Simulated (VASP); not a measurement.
# Cs2GeCl (P4/mmm) in VASP: a series of runs

The runs below take Cs2GeCl through relaxation of cell and atoms, with PBE, LDA.

Everything below comes from runs of VASP 6.6.1. Logs are shortened: lines on timing, memory, paths and dates and some standing lists are left out, and cuts for length are marked.

## (1) The crystal as given

Symmetry: P4/mmm, No. 123, tetragonal system. The conventional cell has a = 5.278 Å, b = 5.278 Å, c = 4.996 Å, α = 90.00°, β = 90.00°, γ = 90.00°. Around Cs (site symmetry mmm) lie 4 Ge at 3.63 Å and 4 Cl at 3.63 Å and 4 Cs at 3.73 Å. Ge (site symmetry 4/mmm) is surrounded by 8 Cs at 3.63 Å and 4 Cl at 3.73 Å. Cl (site symmetry 4/mmm) has 8 Cs at 3.63 Å and 4 Ge at 3.73 Å as nearest neighbours.

The cell was built by a generator and needn't be a form met in nature.

## (2) Relaxation of cell and atoms, PBE

Input file INCAR:

```
  PREC = Accurate
  ENCUT = 600
  EDIFF = 1E-7
  ISMEAR = 0
  SIGMA = 0.05
  LREAL = False
  LASPH = True
  NELM = 60
  ALGO = Normal
  ISIF = 3
  LWAVE = False
  LCHARG = False
  GGA = PE
  IBRION = 2
  NSW = 60
  EDIFFG = -0.01
```

Input file KPOINTS:

```
Automatic mesh
0
Gamma
  5 5 6
```

Input file POSCAR:

```
Cs2GeCl
1.0
    5.2781000800      0.0000000000      0.0000000000
    0.0000000000      5.2781000800      0.0000000000
    0.0000000000      0.0000000000      4.9962220800
Cs Ge Cl
2 1 1
Direct
    0.0000000000      0.5000000000      0.5000000000
    0.5000000000      0.0000000000      0.5000000000
    0.5000000000      0.5000000000      0.0000000000
    0.0000000000      0.0000000000      0.0000000000
```

Potentials or basis: VASP PAW PBE potentials, release 64 (Cs_sv, Ge_d, Cl).

Launch:

```
cat potpaw_PBE.64/Cs_sv/POTCAR potpaw_PBE.64/Ge_d/POTCAR potpaw_PBE.64/Cl/POTCAR > POTCAR
mpirun -np 1 vasp_std > vasp.out
```

OUTCAR:

```text
PREC = Accurate
   ENCUT = 600
   EDIFF = 1E-7
   ISMEAR = 0
   LREAL = False
   LASPH = True
   NELM = 60
   ISIF = 3
   GGA = PE
   IBRION = 2
   NSW = 60
   EDIFFG = -0.01

 ion  position               nearest neighbor table
   1  0.000  0.500  0.500-
   2  0.500  0.000  0.500-
   3  0.500  0.500  0.000-
   4  0.000  0.000  0.000-

  LATTYP: Found a simple tetragonal cell.
 ALAT       =     5.2781000800
 C/A-ratio  =     0.9465947982

  Lattice vectors:

 A1 = (   5.2781000800,   0.0000000000,   0.0000000000)
 A2 = (   0.0000000000,   5.2781000800,   0.0000000000)
 A3 = (   0.0000000000,   0.0000000000,   4.9962220800)

Analysis of symmetry for initial positions (statically):
=====================================================================
 Subroutine PRICEL returns:
 Original cell was already a primitive cell.

 Routine SETGRP: Setting up the symmetry group for a
 simple tetragonal supercell.

 Subroutine GETGRP returns: Found 16 space group operations
 (whereof 16 operations were pure point group operations)
 out of a pool of 16 trial point group operations.

The static configuration has the point symmetry D_4h.

Analysis of symmetry for dynamics (positions and initial velocities):
=====================================================================
 Subroutine PRICEL returns:
 Original cell was already a primitive cell.

 Routine SETGRP: Setting up the symmetry group for a
 simple tetragonal supercell.

 Subroutine GETGRP returns: Found 16 space group operations
 (whereof 16 operations were pure point group operations)
 out of a pool of 16 trial point group operations.

The dynamic configuration has the point symmetry D_4h.

 Subroutine INISYM returns: Found 16 space group operations
 (whereof 16 operations are pure point group operations),
 and found     1 'primitive' translations

----------------------------------------------------------------------------------------

                                     Primitive cell

  volume of cell :     139.1865

  direct lattice vectors                    reciprocal lattice vectors
     5.278100080  0.000000000  0.000000000     0.189462114  0.000000000  0.000000000
     0.000000000  5.278100080  0.000000000     0.000000000  0.189462114  0.000000000
[... 88 lines left out ...]
   EDIFF  = 0.1E-06   stopping-criterion for ELM
   LREAL  =      F    real-space projection
   EDIFFG = -.1E-01   stopping-criterion for IOM
   NSW    =     60    number of steps for IOM
   IBRION =      2    ionic relax: 0-MD 1-quasi-New 2-CG
   NFREE  =      1    steps in history (QN), initial steepest desc. (CG)
   ISIF   =      3    stress and relaxation
   ISYM   =      2    0-nonsym 1-usesym 2-fastsym
   POTIM  = 0.5000    time-step for ionic-motion
   TEBEG  =    0.0;   TEEND  =   0.0 temperature during run
   PSTRESS=    0.0 pullay stress
   NELECT =      39.0000    total number of electrons
   NUPDOWN=      -1.0000    fix difference up-down
   EMIN   =  10.00;   EMAX   =-10.00  energy-range for DOS
   EFERMI =   0.00;   METHOD = LEGACY
   ISMEAR =     0;   SIGMA  =   0.05  broadening in eV -4-tet -1-fermi 0-gaus
   EFERMI_NEDOS =   21; number of points for ismear=-14 and -15
   IALGO  =     38    algorithm
   IMIX   =      4    mixing-type and parameters
     AMIX     =   0.40;   BMIX     =  1.00
     AMIX_MAG =   1.60;   BMIX_MAG =  1.00
  volume/ion in A,a.u.               =      34.80       234.82
  Fermi-wavevector in a.u.,A,eV,Ry     =   1.071266  2.024399 15.614197  1.147611
  Thomas-Fermi vector in A             =   2.207001
   LORBIT       =      0    0 simple, 1 ext, 2 COOP (PROOUT), +10 PAW based schemes
   GGA     = PE    functional components
   LHFCALC =     F    Hartree Fock is set to
   AEXX    =    0.0000 exact exchange contribution
   IVDW    =     0    specifies the selected vdW correction
   LEPSILON=     F    determine dielectric tensor
   LRPA    =     F    only Hartree local field effects (RPA)
 conjugate gradient relaxation of ions
 non-spin polarized calculation
 Gauss-broadening in eV      SIGMA  =   0.05
  energy-cutoff  :      600.00
  volume of cell :      139.19
 maximum number of plane-waves:      4668
 NGX is ok and might be reduce to    42
   NGX = 21   NGY = 21   NGZ = 19

--------------------------------------- Ionic step        1  -------------------------------------------

 number of electron      38.9999986 magnetization

 Free energy of the ion-electron system (eV)
  ---------------------------------------------------
  ext. energy  EPLUGINS =         0.00000000
  ---------------------------------------------------
  free energy    TOTEN  =        -9.35169512 eV

  energy without entropy =       -9.34586244  energy(sigma->0) =       -9.34877878

------------------------ aborting loop because EDIFF is reached ----------------------------------------

  FORCE on cell =-STRESS in cart. coord.  units (eV):
  Direction    XX          YY          ZZ          XY          YZ          ZX
  --------------------------------------------------------------------------------------
  -------------------------------------------------------------------------------------
  Total        2.8722935      2.8722935     -0.5955679      0.0000000      0.0000000      0.0000000
  in kB       33.0630122     33.0630122     -6.8555904      0.0000000      0.0000000      0.0000000
  external PRESSURE =      19.7568113 kB  Pullay stress =       0.0000000 kB
[... 95 lines left out ...]
  FREE ENERGIE OF THE ION-ELECTRON SYSTEM (eV)
  ---------------------------------------------------
  free  energy   TOTEN  =        -9.7740221337 eV

  energy  without entropy=       -9.7664621354  energy(sigma->0) =       -9.77024213

[... ionic steps 4 to 10 ...]

--------------------------------------- Ionic step       11  -------------------------------------------

 number of electron      39.0000028 magnetization

------------------------ aborting loop because EDIFF is reached ----------------------------------------
[... 71 lines left out ...]
--------------------------------------- Ionic step       13  -------------------------------------------

 number of electron      39.0000027 magnetization

 Free energy of the ion-electron system (eV)
  ---------------------------------------------------
  ext. energy  EPLUGINS =         0.00000000
  ---------------------------------------------------
  free energy    TOTEN  =       -10.21008905 eV

  energy without entropy =      -10.20515274  energy(sigma->0) =      -10.20762089

 E-fermi :   1.8643     XC(G=0):  -8.1424

 val. band max:        1.8497862486   @ k =   0.2000   0.0000   0.0000
 cond. band min:       1.8684698318   @ k =   0.2000   0.0000   0.5000
 fundamental gap:      0.0186835833
 Fermi energy:         1.8642699455

 k-point     1 :       0.0000    0.0000    0.0000
  band No.  band energies     occupation
      1     -22.5097      2.00000
      2     -22.5066      2.00000
      3     -22.5066      2.00000
      4     -22.4998      2.00000
      5     -22.4960      2.00000
      6     -20.1228      2.00000
[... 644 lines left out ...]
  FREE ENERGIE OF THE ION-ELECTRON SYSTEM (eV)
  ---------------------------------------------------
  free  energy   TOTEN  =       -10.2100890471 eV

  energy  without entropy=      -10.2051527407  energy(sigma->0) =      -10.20762089

 reached required accuracy - stopping structural energy minimisation
```

Run time: 17 min. Hardware: 1 thread of Intel Xeon Platinum 8375C at 2.90GHz (Ice Lake), shared host; peak memory 0.33 GiB.

Results:

| Item | Value |
| --- | --- |
| Free energy | -10.2101 eV |
| Relaxed volume | 39.05 Å³/atom |
| Relaxed cell | a = 6.343 Å, b = 6.343 Å, c = 3.882 Å, α = 90.00°, β = 90.00°, γ = 90.00° |
| Space group after relaxing (to 0.05 Å) | P4/mmm (No. 123) |
| Energy gained by relaxing | 214.6 meV/atom |
| Ionic steps | 13 |
| Pressure after relaxing | 0.0 GPa |
| Band gap on the k mesh | none (metal or under the smearing width) |

Step by step:
| step | energy change (eV) | largest force (eV/Å) | pressure (GPa) | volume (Å³) |
| --- | --- | --- | --- | --- |
| 1 | 0.0000 | 0.0000 | 1.98 | 139.19 |
| 2 | -0.1726 | 0.0000 | 0.93 | 147.93 |
| 3 | -0.4223 | 0.0000 | -0.63 | 171.38 |
| 4 | -0.2941 | 0.0000 | -1.80 | 221.56 |
| 5 | -0.4632 | 0.0000 | -1.25 | 187.31 |
| 6 | -0.6414 | 0.0000 | -1.29 | 185.06 |
| 7 | -0.7212 | 0.0000 | -1.27 | 182.71 |
| 8 | -0.7261 | 0.0000 | -1.03 | 175.96 |
| 9 | -0.7512 | 0.0000 | -1.23 | 180.64 |
| 10 | -0.8447 | 0.0000 | -0.53 | 164.19 |
| 11 | -0.8582 | 0.0000 | -0.05 | 156.85 |
| 12 | -0.8583 | 0.0000 | 0.00 | 156.22 |
| 13 | -0.8584 | 0.0000 | 0.00 | 156.20 |

Final structure:
```xyz
4
Lattice="6.3431 0.0000 0.0000 0.0000 6.3431 0.0000 0.0000 0.0000 3.8823" Properties=species:S:1:pos:R:3 pbc="T T T"
Cs    0.0000    3.1716    1.9411
Cs    3.1716    0.0000    1.9411
Ge    3.1716    3.1716    0.0000
Cl    0.0000    0.0000    0.0000
```

Caveat: an odd number of electrons without spin polarisation forces a metal; a magnetic or distorted state may lie lower.

(Part 1 of 2 ends here.)
